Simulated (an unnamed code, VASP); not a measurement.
# HfTeSe in two plane-wave programs, part 2 of 2

Wanted: the spread between two codes on one cell, functional and k mesh. The cell is taken from a series of runs on this material, whose earlier steps may have relaxed, scaled, displaced or heated it; both programs get it as it stands.

VASP 6.6.1 and the unnamed code.

So far: The starting structure; VASP: zone-centre phonons, PBEsol.

### Step 3. The unnamed code: zone-centre phonons, PBEsol

Level of this step: the unnamed code beside VASP: Kohn-Sham DFT, plane waves, PBEsol (unnamed code).

The unnamed code runs on its PAW soft_1 files.

The same cell, functional, mesh and smearing now go to the unnamed code, which takes its cutoff from its data sets.

The input, input.yaml:

```yaml
crystal:
  lattice:
    - [3.8306221352, 0.0, 0.0]
    - [-1.9153110676, 3.2845703776, 0.0]
    - [0.0, 0.0, 30.0]
  atoms:
    - { symbol: Hf, position: [-0.0001214359, -0.0002428719, 0.3364672729] }
    - { symbol: Se, position: [0.3343170204, 0.6686340408, 0.38554237] }
    - { symbol: Te, position: [0.6658044155, 0.3316088311, 0.2746570238] }
  periodic: [true, true, false]
kpoints:
  mp_grid: { grid: [12, 12, 1] }
hamiltonian:
  xc: pbesol
  pseudopotentials: { kind: paw, paw: { folder: soft_1 }, xc_functional: pbe }
scf:
  occupations: { method: methfessel_paxton, width: 0.2 }
output:
  eigenvalues: true
phonons:
  method: dfpt
```

Run with:

```console
$ dft run input.yaml --threads 4 --pin off --max-ram 16384MiB --backend cpu --events-out ev --progress --plain --runs-dir out
```

Numbers of over 12 decimals in the logs are rounded to 6 here.

What it wrote:

```text
zone centre: on kpoints.mp_grid the ground state, and the responses unless they are solved on pairs of k-points, stand on 43 of the mesh's 144 k-points, reduced under 2 symmetry operations, with k and −k counted as one. Each operation leaves every solved displacement unchanged or reverses it
Engine: dft, x86_64-unknown-linux-gnu
Pseudopotentials: kind: paw
Pseudopotential: Hf, paw, valence charge 26, recommended cutoff 420 eV (normal), soft_1/Hf.paw
Pseudopotential: Se, paw, valence charge 16, recommended cutoff 420 eV (normal), soft_1/Se.paw
Pseudopotential: Te, paw, valence charge 16, recommended cutoff 420 eV (normal), soft_1/Te.paw
Functional definition: PBEsol
  exchange = pbesol_x
  correlation = pbesol_c
Crystal: 3 atoms, lattice volume = 377.458 Å³
Basis set: ecut = 420 eV, 7365 PW (Γ), exchange–correlation on 54×54×432 points (8 copies of the dense FFT grid, shifted against one another)
Bands: 35, of which v1, the nominal top of the filled ones, is band 29 counted from 1 (28 counted from 0)
Symmetry: 2 space group operations
k-points: 43 of 144 (time reversal used)
Non-local potential: Hf, projectors of the file, l = 0: 3, l = 1: 2, l = 2: 2, l = 3: 3
Non-local potential: Se, projectors of the file, l = 0: 2, l = 1: 2, l = 2: 3, l = 3: 1
Non-local potential: Te, projectors of the file, l = 0: 2, l = 1: 2, l = 2: 2, l = 3: 1
PAW form: soft (Blöchl's): semilocal exchange-correlation on the pseudo side does not see the compensation charge
PAW frozen core: Hf, regenerated for the run's functional, and the local potential with it (the file was generated under x = pbe(κ = 0.804, μ = 0.219515), c = pbe(β = 0.066725))
PAW frozen core: Se, regenerated for the run's functional, and the local potential with it (the file was generated under x = pbe(κ = 0.804, μ = 0.219515), c = pbe(β = 0.066725))
PAW frozen core: Te, regenerated for the run's functional, and the local potential with it (the file was generated under x = pbe(κ = 0.804, μ = 0.219515), c = pbe(β = 0.066725))
PAW one-centre angular grid: Hf, 590 points (default); XC on 64 Gauss nodes
PAW one-centre angular grid: Se, 590 points (default); XC on 64 Gauss nodes
PAW one-centre angular grid: Te, 590 points (default); XC on 64 Gauss nodes
Initial density: superposition of atomic densities (neutral atoms: chi_scale 0, normalization atom)
Initial wavefunctions: pseudopotential atomic-orbital guess
Functional: x = pbesol(κ = 0.804, μ = 0.123457), c = pbesol(β = 0.046)
iter 1 solved again at ethr=2.38e-3 eV; its pass at ethr=3.10e-3 eV (dr2=1.38e0 eV) is discarded
SCF iter   1: F=—  HF=-27928.132510 eV  |F-HF|=—  |Δ(HF+E_count)|=         —  Δρ=1.58e-2  dr2=1.39e0  ethr=2.38e-3  ⟨swp⟩=1.0  Hψ=10615  notcnv=0
preconditioner: auto → LDOS  [metal: Δε(μ)=0.066 eV  Ē_g=11.610 eV  σ=0.200 eV  W_gap=0.27  n_scr=48 (ndim 8)  ℏωp=10.5 eV  f_vac=0.759  D(μ)=0.38/eV (n_scr^D=4)  β→1.0]
SCF iter   2: F=—  HF=-27928.170721 eV  |F-HF|=—  |Δ(HF+E_count)|=   3.82e-2  S|Δr|=    0.00e0  Δρ=1.34e-2  dr2=1.32e0  ethr=2.38e-3  ⟨swp⟩=5.1  Hψ=4529  notcnv=0  defer=27
SCF iter   3: F=—  HF=-27927.740188 eV  |F-HF|=—  |Δ(HF+E_count)|=   4.31e-1  S|Δr|=    0.00e0  Δρ=2.52e-3  dr2=4.78e-2  ethr=2.28e-3  ⟨swp⟩=4.0  Hψ=4004  notcnv=0  defer=50
SCF iter   4: F=—  HF=-27927.724696 eV  |F-HF|=—  |Δ(HF+E_count)|=   1.55e-2  S|Δr|=    0.00e0  Δρ=9.46e-4  dr2=3.72e-3  ethr=8.25e-5  ⟨swp⟩=2.9  Hψ=3256  notcnv=0  defer=50
SCF iter   5: F=—  HF=-27927.723301 eV  |F-HF|=—  |Δ(HF+E_count)|=   1.39e-3  S|Δr|=    0.00e0  Δρ=2.63e-4  dr2=7.99e-4  ethr=6.42e-6  ⟨swp⟩=3.0  Hψ=3241  notcnv=0  defer=50
SCF iter   6: F=—  HF=-27927.723240 eV  |F-HF|=—  |Δ(HF+E_count)|=   6.13e-5  S|Δr|=    0.00e0  Δρ=9.45e-5  dr2=4.33e-5  ethr=1.38e-6  ⟨swp⟩=3.2  Hψ=2449  notcnv=0  defer=50
SCF iter   7: F=—  HF=-27927.723264 eV  |F-HF|=—  |Δ(HF+E_count)|=   2.36e-5  S|Δr|=    0.00e0  Δρ=3.20e-5  dr2=2.02e-6  ethr=7.47e-8  ⟨swp⟩=3.2  Hψ=2865  notcnv=0  defer=50
SCF iter   8: F=—  HF=-27927.723341 eV  |F-HF|=—  |Δ(HF+E_count)|=   7.73e-5  S|Δr|=    0.00e0  Δρ=8.30e-6  dr2=2.18e-7  ethr=3.47e-9  ⟨swp⟩=3.0  Hψ=3265  notcnv=0  defer=50
SCF iter   9: F=—  HF=-27927.723342 eV  |F-HF|=—  |Δ(HF+E_count)|=   7.66e-7  S|Δr|=    0.00e0  Δρ=2.58e-6  dr2=1.67e-8  ethr=3.76e-10  ⟨swp⟩=3.4  Hψ=3250  notcnv=0  defer=50
SCF iter  10: F=—  HF=-27927.723342 eV  |F-HF|=—  |Δ(HF+E_count)|=   1.30e-7  S|Δr|=    0.00e0  Δρ=6.70e-7  dr2=1.59e-9  ethr=2.88e-11  ⟨swp⟩=3.3  Hψ=2961  notcnv=0  defer=50
SCF iter  11: F=—  HF=-27927.723342 eV  |F-HF|=—  |Δ(HF+E_count)|=   2.02e-8  S|Δr|=    0.00e0  Δρ=1.77e-7  dr2=1.27e-10  ethr=2.74e-12  ⟨swp⟩=3.3  Hψ=3183  notcnv=0  defer=50
SCF iter  12: F=—  HF=-27927.723342 eV  |F-HF|=—  |Δ(HF+E_count)|=   1.30e-9  S|Δr|=    0.00e0  Δρ=5.25e-8  dr2=1.51e-11  ethr=1.00e-12  ⟨swp⟩=2.6  Hψ=2234  notcnv=0  defer=50
SCF iter  13: F=-27927.723342 eV  HF=-27927.723342 eV  |F-HF|=7.28e-12  |Δ(HF+E_count)|=  6.91e-10  S|Δr|=    0.00e0  Δρ=1.81e-8  dr2=8.62e-13  ethr=1.00e-12  ⟨swp⟩=22.3  Hψ=11552  notcnv=0
SCF 1 converged in 13 iterations: F = -27927.723342 eV  dr2 = 8.62e-13
  greatest PAW one-centre occupation: 1.000 electrons in one spin orbital (limit 2), on the Se atom at site 1 (counted from 0), in its partial waves of l = 2
DFPT response loops at Γ: preconditioner auto → none (partly filled bands, converged f_vac=0.767); β = 0.50; Broyden in place of MSR1
SCF converged after 13 iterations
Stability not checked: this state was not tested for a lower state beside it, because cold or Methfessel-Paxton smearing, or corrected tetrahedra, fill the levels in a way that the test cannot read (fill_not_monotonic; see scf.lower_state_search)
Free energy (F): -27927.723342 eV
Harris-Foulkes:  -27927.723342 eV  (|F-HF|=7.28e-12)
Internal energy: -27927.720838 eV  (E = F + TS)
E sigma→0 (E₀):  -27927.722716 eV
Entropy (-TS):   -0.002504 eV (-0.835 meV/atom)
Fermi energy:    -4.819790 eV
Step filling:    the computed levels leave a gap of 0.0110 eV = 0.1 smearing widths at the electron count; against every level under it full and every level over it empty, smearing changes F+E_penalty+E_count by -1.447 meV and its σ→0 estimate by -0.821 meV
--- Per-component energies (eV) ---
  E_band       = -1695.737748
  E_kinetic    = 689.999870
  E_local      = -155870.649532  (includes V_loc(G=0)·N_el)
  E_nonlocal   = -217.178648
  E_hartree    = 77398.108916
  E_xc         = -469.755572
  E_vxc        = -445.647846  (∫ρ·V_xc dr)
  E_paw        = -14257.008801  (= ΣΔE_a)
  E_vpaw       = -648.479323  (= ΣTr[D̂ρ^β])
  E_aug_tail   = -0.000188  (compensation charges beyond the density's cutoff)
  E_ewald      = 64796.128798
  E_core_change = 2.634319  (= ΣΔE_core)
  E_smearing   = -0.002504  (= −TS)
  E_closure    = 0.000000  (closes the sum)
  Σ components = -27927.723342   (vs F -27927.723342, Δ=0.00e0)
--- Band table (eV; the first three rows and the last of 43) ---
  k-point 0: bands = [... 25 lower, -7.6570, -6.5906, -4.5736, -4.5038, -3.9331, -3.8590, -3.5416, -1.3113 (-1.3113°), ... 2 higher]
  k-point 1: bands = [... 25 lower, -7.7002, -6.3923, -5.2889, -4.9469, -3.8327, -3.5428, -3.2454, -1.1721 (-1.1721°), ... 2 higher]
  k-point 2: bands = [... 25 lower, -7.6578, -6.5836, -6.0715, -5.4238, -4.0531, -3.0371, -2.9129, -1.4398 (-1.4398°), ... 2 higher]
  k-point 42: bands = [... 25 lower, -8.2250, -7.7492, -7.3645, -6.7718, -3.4855, -2.9967, -2.1925, -1.2328, ... 2 higher]
  ° read free of the cell's end (the report's vacuum.weakly_bound_levels)
--- Phonons (Γ-DFPT): 9 representative perturbations + reference, on 43 of 144 k-points (Σ response iterations 40) ---
  k mesh reduced under 2 symmetry operations, with k and −k counted as one. Each operation leaves every solved displacement unchanged or reverses it
  ASR residual: 4.578e-5 → 0.000e0 eV/Å²; symmetrization residual: 1.575e-5 eV/Å²
  ASR residual per site (eV/Å²): 4.58e-5 2.67e-5 3.52e-5
  Γ frequencies (cm⁻¹): 0.00 0.00 0.00 90.33 91.27 141.00 141.25 159.25 208.39
  non-analytic LO–TO correction: not included (Born effective charges unavailable; polar crystals: no LO–TO splitting at Γ)
```

Elapsed: 90 s, on 4 threads of Intel Xeon 6975P-C (Granite Rapids), shared host; peak memory 2.2 GiB.

The column dr2 measures how far the density is from self-consistency, as an energy; F and HF (Harris–Foulkes) agree once it is small.

### Step 4. Side by side

Known differences besides the potentials themselves: the unnamed code cuts the interaction across the vacuum, VASP repeats the sheet without a dipole correction; the data sets hold 58 valence electrons in the unnamed code (on its PAW soft_1 files) and 22 in VASP; the cutoff is 420 eV in the unnamed code and 500 eV in VASP; the unnamed code makes its cores anew for this functional, VASP keeps those of its PBE data sets. Total energies have different zeros and are not compared.

The two programs side by side:

| quantity | unnamed code | VASP | difference |
| --- | --- | --- | --- |
| optical mode 1 (cm⁻¹) | 90.3 | 89.9 | +0.45 % |
| optical mode 2 (cm⁻¹) | 91.3 | 90.8 | +0.47 % |
| optical mode 3 (cm⁻¹) | 141.0 | 140.8 | +0.14 % |
| optical mode 4 (cm⁻¹) | 141.2 | 141.0 | +0.16 % |
| optical mode 5 (cm⁻¹) | 159.2 | 159.5 | -0.17 % |
| optical mode 6 (cm⁻¹) | 208.4 | 208.3 | +0.02 % |

Modes are paired by rising frequency, not by their patterns, so a pair may set unlike modes beside each other; they are those without the splitting of longitudinal modes. Where the cell holds vacuum, a pressure given here is an average over it and none of the material.

### Step 5. Summary of results

* r.m.s. difference of the optical zone-centre modes, each program's sorted by frequency (zone-centre phonons, PBEsol): 0.29 cm⁻¹

**Reading.** The r.m.s. difference of the optical zone-centre modes, each program's sorted by frequency is 0.29 cm⁻¹ (zone-centre phonons, PBEsol). The data sets hold unlike numbers of valence electrons (58 in the unnamed code and 22 in VASP), so part of the differences may come from the potentials. How closely two codes agree says nothing of how well the functional describes the real material.

[Lines on the potential files, build, host, timing and source positions are cut from VASP's logs without a mark.]

[Logs are printed without paths, hosts, clocks, repeated set-up lines and the standing remarks that a program may print on its own settings, such as how far it seeks lower states.]

[Hosts, paths, dates, database ids (printed as entryN), source tags and the programs' standing remarks are cut or masked in the printed files.]

[VASP runs that did not converge can be left out without a line of their own.]
